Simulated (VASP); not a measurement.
Data:

```
CELL_PARAMETERS angstrom
      1.44056     0.83171     4.64323
     -1.44056     0.83171     4.64323
      0.00000    -1.66342     4.64323
ATOMIC_POSITIONS crystal
  Li 0.00000 0.00000 0.00000
  Cr 0.50000 0.50000 0.50000
  O  0.24225 0.24225 0.24225
  O  0.75775 0.75775 0.75775
```

Calculation: LDA (Ceperley-Alder, Perdew-Zunger), VASP's LDA PAW potentials (set 64) (plane waves; VASP 6.6.1). Numerical set-up: 520 eV cut-off, 10×10×10 Γ-centred mesh, tetrahedra with Blöchl corrections, potentials Li_sv Cr_pv O.

The run has a spin-polarised start. Other spin orders were not tried in this run.

### Question
Predict the cell moment, energy per atom (σ→0).

### Answer

```
Quantity                        Value
---------------------  --------------
cell moment                   3.00 μB
energy per atom (σ→0)  -8.072 eV/atom
```

### Question
Give the moment on each site (PAW-sphere projection).

### Answer

```json
[
 {"site": "Li1", "moment (μB)": "0.00"},
 {"site": "Cr2", "moment (μB)": "2.77"},
 {"site": "O3", "moment (μB)": "0.05"},
 {"site": "O4", "moment (μB)": "0.05"}
]
```

The structure comes from a computed database's LiCrO2 entry (R-3m); how it stands against other phases isn't given here. It was relaxed first.
